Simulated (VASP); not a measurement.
Output of a VASP run:

**OUTCAR**
```
 ion  position               nearest neighbor table
   1  0.500  0.000  0.350-   2 4.35   2 4.35   2 4.35   2 4.35
   2  0.000  0.500  0.450-   1 4.35   1 4.35   1 4.35   1 4.35   3 4.35   3 4.35   3 4.35   3 4.35
  LATTYP: Found a simple tetragonal cell.
 ALAT       =     5.0271715020
 C/A-ratio  =     4.9880478088
 Subroutine PRICEL returns:
 Original cell was already a primitive cell.
 Subroutine GETGRP returns: Found 16 space group operations
The static configuration has the point symmetry D_2d.
 The point group associated with its full space group is D_4h.
The dynamic configuration has the point symmetry D_2d.
 Subroutine INISYM returns: Found 16 space group operations
 Subroutine IBZKPT returns following result:
 Found     10 irreducible k-points:

 Following reciprocal coordinates:
            Coordinates               Weight
  0.000000  0.000000  0.000000      1.000000
  0.166667  0.000000  0.000000      4.000000
  0.333333  0.000000  0.000000      4.000000
  0.500000  0.000000  0.000000      2.000000
  0.166667  0.166667  0.000000      4.000000
  0.333333  0.166667  0.000000      8.000000
  0.500000  0.166667  0.000000      4.000000
  0.333333  0.333333  0.000000      4.000000
  0.500000  0.333333  0.000000      4.000000
  0.500000  0.500000  0.000000      1.000000
   k-points           NKPTS =     10   k-points in BZ     NKDIM =     10   number of bands    NBANDS=     24
   number of dos      NEDOS =    301   number of ions     NIONS =      4
   total plane-waves  NPLWV =  98784
   dimension x,y,z NGX =    28 NGY =   28 NGZ =  126
   dimension x,y,z NGXF=    56 NGYF=   56 NGZF=  252
   ions per type =               4
   PREC   = normal    normal or accurate (medium, high low for compatibility)
   ISTART =      0    job   : 0-new  1-cont  2-samecut
   ICHARG =      2    charge: 1-file 2-atom 10-const
   ISPIN  =      1    spin polarized calculation?
   LNONCOLLINEAR =      F non collinear calculations
   LSORBIT =      F    spin-orbit coupling
   INIWAV =      1    electr: 0-lowe 1-rand  2-diag
   ENCUT  =  400.0 eV  29.40 Ry    5.42 a.u.   8.20  8.20 40.89*2*pi/ulx,y,z
   NELM   =    100;   NELMIN=  4; NELMDL= -5     # of ELM steps
   EDIFF  = 0.1E-04   stopping-criterion for ELM
   LREAL  =      F    real-space projection
   NLSPLINE    = F    spline interpolate recip. space projectors
   LMAXMIX     =    4 max onsite mixed and CHGCAR
   VOSKOWN=      0    Vosko Wilk Nusair interpolation
   EDIFFG = -.3E-01   stopping-criterion for IOM
   NSW    =     50    number of steps for IOM
   NBLOCK =      1;   KBLOCK =     50    inner block; outer block
   IBRION =      2    ionic relax: 0-MD 1-quasi-New 2-CG
   NFREE  =      1    steps in history (QN), initial steepest desc. (CG)
   ISIF   =      2    stress and relaxation
   ISYM   =      2    0-nonsym 1-usesym 2-fastsym
   TEIN   =    0.0    initial temperature
   TEBEG  =    0.0;   TEEND  =   0.0 temperature during run
   SMASS  =  -3.00    Nose mass-parameter (am)
   PSTRESS=    0.0 pullay stress
   NELECT =      40.0000    total number of electrons
   EFERMI =   0.00;   METHOD = LEGACY
   ISMEAR =     1;   SIGMA  =   0.10  broadening in eV -4-tet -1-fermi 0-gaus
   IALGO  =     38    algorithm
   LDIAG  =      T    sub-space diagonalisation (order eigenvalues)
   IMIX   =      4    mixing-type and parameters
     AMIX     =   0.40;   BMIX     =  1.00
     AMIX_MAG =   1.60;   BMIX_MAG =  1.00
     AMIN     =   0.10
   GGA     = PE    functional components
   VOSKOWN =     0    Vosko Wilk Nusair interpolation
   LHFCALC =     F    Hartree Fock is set to
   LHFONE  =     F    Hartree Fock one center treatment
   AEXX    =    0.0000 exact exchange contribution
   IVDW    =     0    specifies the selected vdW correction
   LEPSILON=     F    determine dielectric tensor
   LRPA    =     F    only Hartree local field effects (RPA)
  energy-cutoff  :      400.00
  volume of cell :      633.73
      direct lattice vectors                 reciprocal lattice vectors
     5.027171502  0.000000000  0.000000000     0.198919014  0.000000000  0.000000000
...
```

**OSZICAR**
```
...
DAV:   7    -0.665619916612E+01    0.11544E+00   -0.55745E-01   624   0.220E+00    0.996E-01
DAV:   8    -0.659519121087E+01    0.61008E-01   -0.26936E-01   640   0.144E+00    0.250E-01
DAV:   9    -0.659371933954E+01    0.14719E-02   -0.27174E-02   744   0.433E-01    0.156E-01
DAV:  10    -0.659698932064E+01   -0.32700E-02   -0.97463E-03   616   0.335E-01    0.673E-02
DAV:  11    -0.659718959217E+01   -0.20027E-03   -0.66469E-03   616   0.160E-01    0.590E-02
DAV:  12    -0.659867017685E+01   -0.14806E-02   -0.11568E-03   616   0.103E-01    0.279E-02
DAV:  13    -0.659914082146E+01   -0.47064E-03   -0.18028E-04   632   0.378E-02    0.185E-02
DAV:  14    -0.659949864778E+01   -0.35783E-03   -0.27195E-04   528   0.372E-02    0.808E-03
DAV:  15    -0.659957663880E+01   -0.77991E-04   -0.40314E-05   440   0.188E-02    0.518E-03
DAV:  16    -0.659960609354E+01   -0.29455E-04   -0.25791E-05   440   0.125E-02    0.195E-03
DAV:  17    -0.659961284060E+01   -0.67471E-05   -0.59044E-06   432   0.579E-03
   1 F= -.65996128E+01 E0= -.65996143E+01  d E =-.659961E+01
       N       E                     dE             d eps       ncg     rms          rms(c)
DAV:   1    -0.660331560335E+01   -0.37095E-02   -0.40237E-01   512   0.277E+00    0.958E-02
DAV:   2    -0.660396386082E+01   -0.64826E-03   -0.85510E-03   544   0.459E-01    0.335E-02
DAV:   3    -0.660400239708E+01   -0.38536E-04   -0.61399E-04   784   0.864E-02    0.128E-02
DAV:   4    -0.660400858489E+01   -0.61878E-05   -0.20995E-05   448   0.152E-02
   2 F= -.66040086E+01 E0= -.66039682E+01  d E =-.439574E-02
       N       E                     dE             d eps       ncg     rms          rms(c)
DAV:   1    -0.660763150262E+01   -0.36291E-02   -0.36221E+00   480   0.832E+00    0.288E-01
DAV:   2    -0.661362858225E+01   -0.59971E-02   -0.78290E-02   536   0.139E+00    0.103E-01
DAV:   3    -0.661392055849E+01   -0.29198E-03   -0.57936E-03   792   0.268E-01    0.408E-02
DAV:   4    -0.661393287688E+01   -0.12318E-04   -0.19973E-04   608   0.475E-02    0.206E-02
DAV:   5    -0.661394354044E+01   -0.10664E-04   -0.33338E-05   448   0.206E-02    0.590E-03
DAV:   6    -0.661394671709E+01   -0.31767E-05   -0.38702E-06   440   0.999E-03
   3 F= -.66139467E+01 E0= -.66137762E+01  d E =-.143339E-01
       N       E                     dE             d eps       ncg     rms          rms(c)
DAV:   1    -0.659295766934E+01    0.20986E-01   -0.14523E+01   480   0.167E+01    0.582E-01
DAV:   2    -0.661875169556E+01   -0.25794E-01   -0.33109E-01   536   0.284E+00    0.210E-01
DAV:   3    -0.661993601019E+01   -0.11843E-02   -0.24722E-02   800   0.567E-01    0.875E-02
DAV:   4    -0.661995316377E+01   -0.17154E-04   -0.84710E-04   608   0.994E-02    0.446E-02
DAV:   5    -0.661998468915E+01   -0.31525E-04   -0.17486E-04   616   0.478E-02    0.123E-02
DAV:   6    -0.661998943372E+01   -0.47446E-05   -0.19745E-05   440   0.177E-02
   4 F= -.66199894E+01 E0= -.66196065E+01  d E =-.203766E-01
       N       E                     dE             d eps       ncg     rms          rms(c)
DAV:   1    -0.661938073038E+01    0.60396E-03   -0.51167E-01   480   0.312E+00    0.108E-01
DAV:   2    -0.662020669667E+01   -0.82597E-03   -0.10920E-02   528   0.516E-01    0.380E-02
DAV:   3    -0.662025222963E+01   -0.45533E-04   -0.78859E-04   800   0.973E-02    0.146E-02
DAV:   4    -0.662025366285E+01   -0.14332E-05   -0.26268E-05   416   0.175E-02
   5 F= -.66202537E+01 E0= -.66198969E+01  d E =-.206408E-01
```

### OUTCAR
```
------------------------ aborting loop because EDIFF is reached ----------------------------------------
  FORCE on cell =-STRESS in cart. coord.  units (eV):
  Direction    XX          YY          ZZ          XY          YZ          ZX
  --------------------------------------------------------------------------------------
  Total       -1.1298902     -1.1298902     -0.2034064      0.0000000     -0.0000000      0.0000000
  in kB       -2.8565717     -2.8565717     -0.5142490      0.0000000     -0.0000000      0.0000000
  external PRESSURE =      -2.0757975 kB  Pullay stress =       0.0000000 kB
  volume of cell :      633.73
      direct lattice vectors                 reciprocal lattice vectors
     5.027171502  0.000000000  0.000000000     0.198919014  0.000000000  0.000000000
     0.000000000  5.027171502  0.000000000     0.000000000  0.198919014  0.000000000
     0.000000000  0.000000000 25.075771795     0.000000000  0.000000000  0.039879131
 POSITION                                       TOTAL-FORCE (eV/Angst)
 -----------------------------------------------------------------------------------
      2.51359      0.00000      8.73717        -0.000000      0.000000      0.022490
      0.00000      2.51359     11.36960        -0.000000      0.000000      0.010073
      2.51359      0.00000     13.70618         0.000000     -0.000000     -0.010073
      0.00000      2.51359     16.33860         0.000000      0.000000     -0.022490
 -----------------------------------------------------------------------------------
    total drift:                                0.000000      0.000000     -0.000000
  FREE ENERGIE OF THE ION-ELECTRON SYSTEM (eV)
  ---------------------------------------------------
  free  energy   TOTEN  =        -6.6202536628 eV

  energy  without entropy=       -6.6191835170  energy(sigma->0) =       -6.61989695

 reached required accuracy - stopping structural energy minimisation
```
(Selected blocks of OUTCAR.)

File POSCAR:
```
Ba(100) slab
1
    5.0271715020     0.0000000000    -0.0000000000
    0.0000000000     5.0271715020    -0.0000000000
    0.0000000000    -0.0000000000    25.0757717949
Ba
4
Direct
  0.5000000000   0.0000000000   0.3496410000
  0.0000000000   0.5000000000   0.4498800000
  0.5000000000   0.0000000000   0.5501200000
  0.0000000000   0.5000000000   0.6503590000
```

**Question.** Write an INCAR and KPOINTS that could have produced this output.

**Answer.** Several could match; the one computed here: the input of the run itself, PBE GGA, plane waves, VASP's PBE PAW potentials (set 64).

File KPOINTS:
```
Regular mesh
0
G
 6 6 1
0 0 0
```

INCAR:
```
ALGO  =  Normal
DIPOL  =  0.5 0.5 0.5
EDIFF  =  1E-5
EDIFFG  =  -0.03
ENCUT  =  400
GGA  =  PE
IBRION  =  2
IDIPOL  =  3
ISIF  =  2
ISMEAR  =  1
LASPH  =  T
LCHARG  =  F
LDIPOL  =  T
LMAXMIX  =  4
LREAL  =  F
LWAVE  =  T
NELM  =  100
NELMIN  =  4
NSW  =  50
PREC  =  Normal
SIGMA  =  0.1
SYSTEM  =  Ba(100) slab
```

POTCAR, in this order: Ba_sv (PBE.64 set). Program: vasp_std.

The cell is a thin slab with vacuum, built from Ba (bcc): (100) face.
